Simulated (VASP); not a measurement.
# Hf3WS2 (an interface model) in VASP: single point with r2SCAN

Aim: the single point of Hf3WS2 (an interface model) with r2SCAN.

All numbers are computed with VASP 6.6.1; they aren't measurements. Logs are shortened: lines on timing, memory, paths and dates and some standing lists are left out, and cuts for length are marked.

## (1) The structure

The cell holds a interface, 6 atoms: a = 3.181 Å, b = 3.181 Å, c = 25.085 Å, α = 90.00°, β = 90.00°, γ = 120.00°.

The cell was built by a generator and needn't be a form met in nature.

## (2) Single point, r2SCAN

The input, POSCAR:

```
Hf3WS2
1.0
    3.1810105195      0.0000000000      0.0000000000
   -1.5905052598      2.7548359196      0.0000000000
    0.0000000000      0.0000000000     25.0847476114
Hf S W
3 2 1
Direct
    0.6666666667      0.3333333333      0.2790540335
    0.3333333333      0.6666666667      0.3746706068
    0.6666666667      0.3333333333      0.4763454014
    0.6666666667      0.3333333333      0.5825680640
    0.6666666667      0.3333333333      0.7083884666
    0.0000000000      1.0000000000      0.6464479428
```

The input, INCAR.step1:

```
PREC     = Accurate       # precision mode
ENCUT    = 520            # plane-wave cutoff, eV
ISMEAR   = 1              # smearing method
SIGMA    = 0.1            # smearing width, eV
LREAL    = F              # projectors in reciprocal space
LASPH    = T              # aspherical terms in the spheres
NELM     = 100            # most SCF steps
LDIPOL   = T            
IDIPOL   = 3            
DIPOL    = 0.5 0.5 0.511
NBANDS   = 37             # bands
GGA      = PE             # functional
ALGO     = Normal         # electronic algorithm
EDIFF    = 1E-4           # SCF threshold, eV
LWAVE    = T              # write WAVECAR
LCHARG   = F              # write CHGCAR
```

The input, INCAR.step2:

```
PREC     = Accurate       # precision mode
ENCUT    = 520            # plane-wave cutoff, eV
EDIFF    = 1E-6           # SCF threshold, eV
ISMEAR   = 1              # smearing method
SIGMA    = 0.1            # smearing width, eV
LREAL    = F              # projectors in reciprocal space
LASPH    = T              # aspherical terms in the spheres
NELM     = 100            # most SCF steps
ALGO     = Normal         # electronic algorithm
ISIF     = 2              # what is computed and relaxed
LWAVE    = F              # write WAVECAR
LCHARG   = T              # write CHGCAR
LDIPOL   = T            
IDIPOL   = 3            
DIPOL    = 0.5 0.5 0.511
METAGGA  = R2SCAN         # meta-GGA
LMIXTAU  = T            
LELF     = T              # ELF
LVHAR    = T            
LVACPOTAV= T            
NBANDS   = 37             # bands
ISTART   = 1
```

The input, KPOINTS:

```
regular mesh
0
Gamma
  12 12 1
```

Potentials or basis: VASP PAW PBE potentials, release 64 (Hf_pv, S, W_sv).

Run with:

```sh
> cat potpaw_PBE.64/Hf_pv/POTCAR potpaw_PBE.64/S/POTCAR potpaw_PBE.64/W_sv/POTCAR > POTCAR
> cp INCAR.step1 INCAR
> mpirun -np 1 vasp_std > vasp.out
> cp INCAR.step2 INCAR
> mpirun -np 1 vasp_std > vasp.out
```

OUTCAR:

```text
PREC = Accurate
   ENCUT = 520
   EDIFF = 1E-6
   ISMEAR = 1
   LREAL = F
   LASPH = T
   NELM = 100
   ISIF = 2
   METAGGA = R2SCAN
   ISTART = 1

 ion  position               nearest neighbor table
   1  0.667  0.333  0.279-   2 3.02   2 3.02   2 3.02
   2  0.333  0.667  0.375-   1 3.02   1 3.02   1 3.02   3 3.14   3 3.14   3 3.14
   3  0.667  0.333  0.476-   4 2.66   2 3.14   2 3.14   2 3.14
   4  0.667  0.333  0.583-   6 2.44   6 2.44   6 2.44   3 2.66
   5  0.667  0.333  0.708-   6 2.41   6 2.41   6 2.41
   6  0.000  0.000  0.646-   5 2.41   5 2.41   5 2.41   4 2.44   4 2.44   4 2.44

  LATTYP: Found a hexagonal cell.
 ALAT       =     3.1810105195
 C/A-ratio  =     7.8857795212

  Lattice vectors:

 A1 = (   3.1810105195,   0.0000000000,   0.0000000000)
 A2 = (  -1.5905052598,   2.7548359196,   0.0000000000)
 A3 = (   0.0000000000,   0.0000000000,  25.0847476114)

Analysis of symmetry for initial positions (statically):
=====================================================================
 Subroutine PRICEL returns:
 Original cell was already a primitive cell.

 Routine SETGRP: Setting up the symmetry group for a
 hexagonal supercell.

 Subroutine GETGRP returns: Found  6 space group operations
 (whereof  6 operations were pure point group operations)
 out of a pool of 24 trial point group operations.

The static configuration has the point symmetry C_3v.

Analysis of symmetry for dynamics (positions and initial velocities):
=====================================================================
 Subroutine PRICEL returns:
 Original cell was already a primitive cell.

 Routine SETGRP: Setting up the symmetry group for a
 hexagonal supercell.

 Subroutine GETGRP returns: Found  6 space group operations
 (whereof  6 operations were pure point group operations)
 out of a pool of 24 trial point group operations.

The dynamic configuration has the point symmetry C_3v.

 Subroutine INISYM returns: Found  6 space group operations
 (whereof  6 operations are pure point group operations),
 and found     1 'primitive' translations

----------------------------------------------------------------------------------------

                                     Primitive cell

  volume of cell :     219.8217

  direct lattice vectors                    reciprocal lattice vectors
     3.181010520  0.000000000  0.000000000     0.314365512  0.181499013  0.000000000
    -1.590505260  2.754835920  0.000000000     0.000000000  0.362998026  0.000000000
     0.000000000  0.000000000 25.084747611     0.000000000  0.000000000  0.039864862

  length of vectors
     3.181010520  3.181010520 25.084747611     0.362998026  0.362998026  0.039864862

  position of ions in fractional coordinates (direct lattice)
     0.666666667  0.333333333  0.279054034
     0.333333333  0.666666667  0.374670607
     0.666666667  0.333333333  0.476345401
     0.666666667  0.333333333  0.582568064
     0.666666667  0.333333333  0.708388467
     0.000000000  0.000000000  0.646447943

  ion indices of the primitive-cell ions
   primitive index   ion index
                 1           1
                 2           2
                 3           3
                 4           4
                 5           5
                 6           6

----------------------------------------------------------------------------------------

 KPOINTS: regular mesh

Automatic generation of k-mesh.
 Grid dimensions read from file:
 generate k-points for:   12   12    1

 Generating k-lattice:

  Cartesian coordinates                     Fractional coordinates (reciprocal lattice)
     0.026197126  0.015124918  0.000000000     0.083333333 -0.000000000  0.000000000
     0.000000000  0.030249835  0.000000000     0.000000000  0.083333333  0.000000000
     0.000000000  0.000000000  0.039864862     0.000000000  0.000000000  1.000000000

  Length of vectors
     0.030249835  0.030249835  0.039864862

  Shift w.r.t. Gamma in fractional coordinates (k-lattice)
     0.000000000  0.000000000  0.000000000

 Subroutine IBZKPT returns following result:
 ===========================================

 Found     19 irreducible k-points:

 Following reciprocal coordinates:
            Coordinates               Weight
  0.000000  0.000000  0.000000      1.000000
  0.083333 -0.000000  0.000000      6.000000
  0.166667 -0.000000  0.000000      6.000000
  0.250000 -0.000000  0.000000      6.000000
  0.333333 -0.000000  0.000000      6.000000
  0.416667 -0.000000  0.000000      6.000000
[... 11 lines left out ...]
  0.333333  0.250000  0.000000     12.000000
  0.333333  0.333333  0.000000      2.000000
   k-points           NKPTS =     19   k-points in BZ     NKDIM =     19   number of bands    NBANDS=     37
   number of dos      NEDOS =    301   number of ions     NIONS =      6
   total plane-waves  NPLWV = 110592
   dimension x,y,z NGX =    24 NGY =   24 NGZ =  192
   dimension x,y,z NGXF=    48 NGYF=   48 NGZF=  384
   ions per type =               3   2   1
   NGX,Y,Z   is equivalent  to a cutoff of  12.54, 12.54, 12.72 a.u.
   NGXF,Y,Z  is equivalent  to a cutoff of  25.09, 25.09, 25.45 a.u.
 SYSTEM =  unknown system
   PREC   = accura    normal or accurate (medium, high low for compatibility)
   ISTART =      1    job   : 0-new  1-cont  2-samecut
   ICHARG =      0    charge: 1-file 2-atom 10-const
   ISPIN  =      1    spin polarized calculation?
   LNONCOLLINEAR =      F non collinear calculations
   LSORBIT =      F    spin-orbit coupling
   LASPH  =      T    aspherical Exc in radial PAW
   ENCUT  =  520.0 eV  38.22 Ry    6.18 a.u.   5.91  5.91 46.64*2*pi/ulx,y,z
   NELM   =    100;   NELMIN=  2; NELMDL=  0     # of ELM steps
   EDIFF  = 0.1E-05   stopping-criterion for ELM
   LREAL  =      F    real-space projection
   EDIFFG = 0.1E-04   stopping-criterion for IOM
   NSW    =      0    number of steps for IOM
   IBRION =     -1    ionic relax: 0-MD 1-quasi-New 2-CG
   NFREE  =      0    steps in history (QN), initial steepest desc. (CG)
   ISIF   =      2    stress and relaxation
   ISYM   =      2    0-nonsym 1-usesym 2-fastsym
   POTIM  = 0.5000    time-step for ionic-motion
   TEBEG  =    0.0;   TEEND  =   0.0 temperature during run
   PSTRESS=    0.0 pullay stress
   NELECT =      56.0000    total number of electrons
   NUPDOWN=      -1.0000    fix difference up-down
   EMIN   =  10.00;   EMAX   =-10.00  energy-range for DOS
   EFERMI =   0.00;   METHOD = LEGACY
   ISMEAR =     1;   SIGMA  =   0.10  broadening in eV -4-tet -1-fermi 0-gaus
   EFERMI_NEDOS =   21; number of points for ismear=-14 and -15
   IALGO  =     38    algorithm
   IMIX   =      4    mixing-type and parameters
     AMIX     =   0.40;   BMIX     =  1.00
     AMIX_MAG =   1.60;   BMIX_MAG =  1.00
  volume/ion in A,a.u.               =      36.64       247.24
  Fermi-wavevector in a.u.,A,eV,Ry     =   1.037801  1.961159 14.653888  1.077030
  Thomas-Fermi vector in A             =   2.172255
   LORBIT       =      0    0 simple, 1 ext, 2 COOP (PROOUT), +10 PAW based schemes
   METAGGA = R2SCAN    functional components
   LHFCALC =     F    Hartree Fock is set to
   AEXX    =    0.0000 exact exchange contribution
   IVDW    =     0    specifies the selected vdW correction
   LEPSILON=     F    determine dielectric tensor
   LRPA    =     F    only Hartree local field effects (RPA)
 non-spin polarized calculation
 Methfessel and Paxton  Order N= 1 SIGMA  =   0.10
  energy-cutoff  :      520.00
  volume of cell :      219.82
 maximum number of plane-waves:      5956
 NGX is ok and might be reduce to    24
   NGX = 11   NGY = 11   NGZ = 93

 dipolmoment           0.000000      0.000000      0.038133 electrons x Angstroem

 number of electron      56.0000005 magnetization

 dipolmoment           0.000000      0.000000     -0.008183 electrons x Angstroem

 Free energy of the ion-electron system (eV)
  ---------------------------------------------------
  ext. energy  EPLUGINS =         0.00000000
  ---------------------------------------------------
  free energy    TOTEN  =      -203.85772411 eV

  energy without entropy =     -203.85411853  energy(sigma->0) =     -203.85652225

 E-fermi :   1.4437     XC(G=0):  -7.0314

 val. band max:        1.4385182287   @ k =   0.4167   0.0833   0.0000
 cond. band min:       1.4452579257   @ k =   0.5000  -0.0000   0.0000
 fundamental gap:      0.0067396970
 Fermi energy:         1.4436661461

 k-point     1 :       0.0000    0.0000    0.0000
  band No.  band energies     occupation
      1     -75.9154      2.00000
      2     -39.4896      2.00000
      3     -39.3667      2.00000
      4     -39.3667      2.00000
      5     -30.6741      2.00000
      6     -30.4757      2.00000
[... 29 lines left out ...]
     36       3.1847     -0.00000
     37       3.4689      0.00000

 k-point     2 :       0.0833   -0.0000    0.0000
  band No.  band energies     occupation
      1     -75.9141      2.00000
      2     -39.4851      2.00000
      3     -39.3912      2.00000
      4     -39.3724      2.00000
      5     -30.6614      2.00000
      6     -30.4729      2.00000
[... 29 lines left out ...]
     36       3.2897     -0.00000
     37       3.4326     -0.00000

 k-point     3 :       0.1667   -0.0000    0.0000
  band No.  band energies     occupation
      1     -75.9106      2.00000
      2     -39.4729      2.00000
      3     -39.4577      2.00000
      4     -39.3879      2.00000
      5     -30.6272      2.00000
      6     -30.4670      2.00000
[... 29 lines left out ...]
     36       3.5737      0.00000
     37       3.7067      0.00000

 k-point     4 :       0.2500   -0.0000    0.0000
  band No.  band energies     occupation
      1     -75.9058      2.00000
      2     -39.5474      2.00000
      3     -39.4559      2.00000
      4     -39.4090      2.00000
      5     -30.5859      2.00000
      6     -30.4677      2.00000
[... 29 lines left out ...]
     36       4.0045      0.00000
     37       4.2835      0.00000
[... 483 lines left out ...]
      1     -75.8962      2.00000
      2     -39.6572      2.00000
      3     -39.5187      2.00000
      4     -39.4221      2.00000
      5     -30.6001      2.00000
      6     -30.5115      2.00000
[... 29 lines left out ...]
     36       3.9939      0.00000
     37       5.0803      0.00000

 k-point    18 :       0.3333    0.2500    0.0000
  band No.  band energies     occupation
      1     -75.8944      2.00000
      2     -39.6614      2.00000
      3     -39.5547      2.00000
      4     -39.4159      2.00000
      5     -30.6014      2.00000
      6     -30.5165      2.00000
[... 29 lines left out ...]
     36       4.2299      0.00000
     37       5.3381      0.00000

 k-point    19 :       0.3333    0.3333    0.0000
  band No.  band energies     occupation
      1     -75.8937      2.00000
      2     -39.6326      2.00000
      3     -39.5983      2.00000
      4     -39.4136      2.00000
      5     -30.5451      2.00000
      6     -30.5042      2.00000
[... 29 lines left out ...]
     36       4.2413      0.00000
     37       5.5799      0.00000

------------------------ aborting loop because EDIFF is reached ----------------------------------------

  FORCE on cell =-STRESS in cart. coord.  units (eV):
  Direction    XX          YY          ZZ          XY          YZ          ZX
  --------------------------------------------------------------------------------------
  -------------------------------------------------------------------------------------
  Total       -1.8977111     -1.8977111     -0.2468013      0.0000000      0.0000000      0.0000000
  in kB      -13.8315265    -13.8315265     -1.7988192      0.0000000      0.0000000      0.0000000
  external PRESSURE =      -9.8206241 kB  Pullay stress =       0.0000000 kB

 VOLUME and BASIS-vectors are now :
 -----------------------------------------------------------------------------
  energy-cutoff  :      520.00
  volume of cell :      219.82
      direct lattice vectors                 reciprocal lattice vectors
     3.181010520  0.000000000  0.000000000     0.314365512  0.181499013  0.000000000
    -1.590505260  2.754835920  0.000000000     0.000000000  0.362998026  0.000000000
     0.000000000  0.000000000 25.084747611     0.000000000  0.000000000  0.039864862

 POSITION                                       TOTAL-FORCE (eV/Angst)
 -----------------------------------------------------------------------------------
      1.59051      0.91828      7.00000         0.000000      0.000000      0.054117
     -0.00000      1.83656      9.39852         0.000000     -0.000000     -0.019228
      1.59051      0.91828     11.94900        -0.000000      0.000000     -0.013996
      1.59051      0.91828     14.61357         0.000000     -0.000000     -0.045283
      1.59051      0.91828     17.76975        -0.000000      0.000000      0.014852
      0.00000      0.00000     16.21598        -0.000000      0.000000      0.009537
 -----------------------------------------------------------------------------------
    total drift:                               -0.000002      0.000001      0.001524

  FREE ENERGIE OF THE ION-ELECTRON SYSTEM (eV)
  ---------------------------------------------------
  free  energy   TOTEN  =      -203.8577241117 eV

  energy  without entropy=     -203.8541185327  energy(sigma->0) =     -203.85652225

 vacuum level on the upper side and lower side of the slab         5.928         6.095
```

Run time: 64 min. Hardware: 1 thread of Intel Xeon Platinum 8488C (Sapphire Rapids), shared host; peak memory 0.46 GiB.

Results:

| Quantity | Value |
| --- | --- |
| Free energy | -203.8577 eV |
| Largest force | 0.054 eV/Å |
| Band gap on the k mesh | none (metal or under the smearing width) |
| Work function of the upper face | 4.48 eV |
| Work function of the lower face | 4.65 eV |

Forces in eV/Å, atoms in the order of the input:
```
Hf   0.000  0.000  0.054
Hf   0.000  0.000 -0.019
Hf   0.000  0.000 -0.014
S    0.000  0.000 -0.045
S    0.000  0.000  0.015
W    0.000  0.000  0.010
```

Caveat: the PAW data sets were made with another functional, which shifts forces and pressure a little. The run has no spin-orbit coupling, so splittings on Hf, W are missing.
